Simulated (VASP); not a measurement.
A VASP calculation is set up with these files.

**KPOINTS**
```
Automatic mesh
0
Gamma
7 7 7
0 0 0
```

POSCAR:
```
BP
1
    0.0000000000     2.3154000000     2.3154000000
    2.3154000000     0.0000000000     2.3154000000
    2.3154000000     2.3154000000     0.0000000000
B P
1 1
Direct
 -0.0151161786   0.0151161786   0.0367107195
  0.2500000000   0.2500000000   0.2500000000
```

INCAR:
```
SYSTEM = BP
PREC = Accurate
ENCUT = 520
EDIFF = 1E-6
NELM = 100
ALGO = Normal
LREAL = .FALSE.
LASPH = .TRUE.
ISMEAR = 0
SIGMA = 0.05
GGA = PE
LWAVE = .FALSE.
LCHARG = .FALSE.
ISIF = 2
IBRION = 2
NSW = 40
EDIFFG = 0.01
```

POTCAR, in this order: B P (PBE.64 set). Program: vasp_std.

Does this input run properly? What does VASP do?

There is a fault: EDIFFG is positive, so the stop tests the energy change and not the forces. The run ends without an error. Against the sound run, the energy per atom (σ→0) rises by 0.001 eV/atom; the pressure increases by 0.02 GPa; the band gap falls by 0.13 eV.

File standard output:
```
 POSCAR found type information on POSCAR B P
 POSCAR found :  2 types and       2 ions
 Reading from existing POTCAR
 Reading from existing POTCAR
 LDA part: xc-table for (Slater+PW92), standard interpolation
 POSCAR, INCAR and KPOINTS ok, starting setup
 WAVECAR not read
 entering main loop
       N       E                     dE             d eps       ncg     rms          rms(c)
DAV:   1     0.997351912279E+01    0.99735E+01   -0.39478E+03  2752   0.879E+02
DAV:   2    -0.130613941154E+02   -0.23035E+02   -0.22388E+02  4200   0.109E+02
DAV:   3    -0.133434426582E+02   -0.28205E+00   -0.28205E+00  3392   0.157E+01
DAV:   4    -0.133441320105E+02   -0.68935E-03   -0.68935E-03  4416   0.780E-01
DAV:   5    -0.133441326007E+02   -0.59022E-06   -0.59022E-06  3416   0.157E-02    0.667E+00
DAV:   6    -0.128301938206E+02    0.51394E+00   -0.14862E+00  2936   0.643E+00    0.364E+00
DAV:   7    -0.127563880818E+02    0.73806E-01   -0.19441E-01  4152   0.275E+00    0.126E+00
DAV:   8    -0.127486494355E+02    0.77386E-02   -0.27524E-02  3032   0.113E+00    0.201E-01
DAV:   9    -0.127489617287E+02   -0.31229E-03   -0.54713E-04  4120   0.206E-01    0.106E-01
DAV:  10    -0.127491696733E+02   -0.20794E-03   -0.32950E-04  3112   0.142E-01    0.287E-02
DAV:  11    -0.127491788766E+02   -0.92033E-05   -0.11998E-05  4240   0.299E-02    0.279E-02
DAV:  12    -0.127491801142E+02   -0.12376E-05   -0.40327E-06  2872   0.139E-02    0.682E-03
DAV:  13    -0.127491800026E+02    0.11159E-06   -0.11101E-07  1384   0.280E-03
   1 F= -.12749180E+02 E0= -.12749177E+02  d E =-.127492E+02
 bond charge predicted
       N       E                     dE             d eps       ncg     rms          rms(c)
DAV:   1    -0.128118583820E+02   -0.62678E-01   -0.17173E+01  2912   0.332E+01    0.150E+00
DAV:   2    -0.128373555897E+02   -0.25497E-01   -0.33786E-01  4488   0.550E+00    0.574E-01
DAV:   3    -0.128344559128E+02    0.28997E-02   -0.59333E-03  3120   0.585E-01    0.244E-01
DAV:   4    -0.128343444049E+02    0.11151E-03   -0.23069E-03  3976   0.365E-01    0.445E-02
DAV:   5    -0.128343518528E+02   -0.74479E-05   -0.24577E-04  2920   0.137E-01    0.267E-02
DAV:   6    -0.128343516893E+02    0.16343E-06   -0.66412E-06  3568   0.239E-02
   2 F= -.12834352E+02 E0= -.12834352E+02  d E =-.851717E-01
 trial-energy change:   -0.085172  1 .order   -0.094239   -0.463076    0.274598
 bond charge predicted
       N       E                     dE             d eps       ncg     rms          rms(c)
DAV:   1    -0.128854730037E+02   -0.51121E-01   -0.25914E+00  2904   0.128E+01    0.559E-01
DAV:   2    -0.128890748839E+02   -0.36019E-02   -0.48108E-02  4376   0.208E+00    0.216E-01
DAV:   3    -0.128886541330E+02    0.42075E-03   -0.92958E-04  3208   0.235E-01    0.869E-02
DAV:   4    -0.128886461499E+02    0.79831E-05   -0.30459E-04  3888   0.135E-01    0.173E-02
DAV:   5    -0.128886470751E+02   -0.92516E-06   -0.35525E-05  2912   0.517E-02    0.996E-03
DAV:   6    -0.128886469898E+02    0.85244E-07   -0.10592E-06  2112   0.958E-03
   3 F= -.12888647E+02 E0= -.12888647E+02  d E =-.139467E+00
 reached required accuracy - stopping structural energy minimisation
```

File OUTCAR:
```
------------------------ aborting loop because EDIFF is reached ----------------------------------------
  FORCE on cell =-STRESS in cart. coord.  units (eV):
  Direction    XX          YY          ZZ          XY          YZ          ZX
  --------------------------------------------------------------------------------------
  Total       -1.2377195     -1.2376893     -1.2411386     -0.0795790      0.0119159     -0.0024382
  in kB      -79.8775471    -79.8755982    -80.0982062     -5.1357138      0.7690070     -0.1573505
  external PRESSURE =     -79.9504505 kB  Pullay stress =       0.0000000 kB
  volume of cell :       24.83
      direct lattice vectors                 reciprocal lattice vectors
     0.000000000  2.315400000  2.315400000    -0.215945409  0.215945409  0.215945409
     2.315400000  0.000000000  2.315400000     0.215945409 -0.215945409  0.215945409
     2.315400000  2.315400000  0.000000000     0.215945409  0.215945409 -0.215945409
  FREE ENERGIE OF THE ION-ELECTRON SYSTEM (eV)
  ---------------------------------------------------
  free  energy   TOTEN  =       -12.8886469898 eV

  energy  without entropy=      -12.8886469898  energy(sigma->0) =      -12.88864699

 reached required accuracy - stopping structural energy minimisation
```
(Selected blocks of OUTCAR.)

To mend it, set EDIFFG = -0.01.

The mended run (PBE GGA, plane waves, VASP's PBE PAW potentials (set 64)) converges, and its OSZICAR ends with
```
   7 F= -.12891082E+02 E0= -.12891082E+02  d E =-.448600E-04
```

The compound is BP in the zinc blende structure. In the starting cell atoms are displaced from their ideal sites.
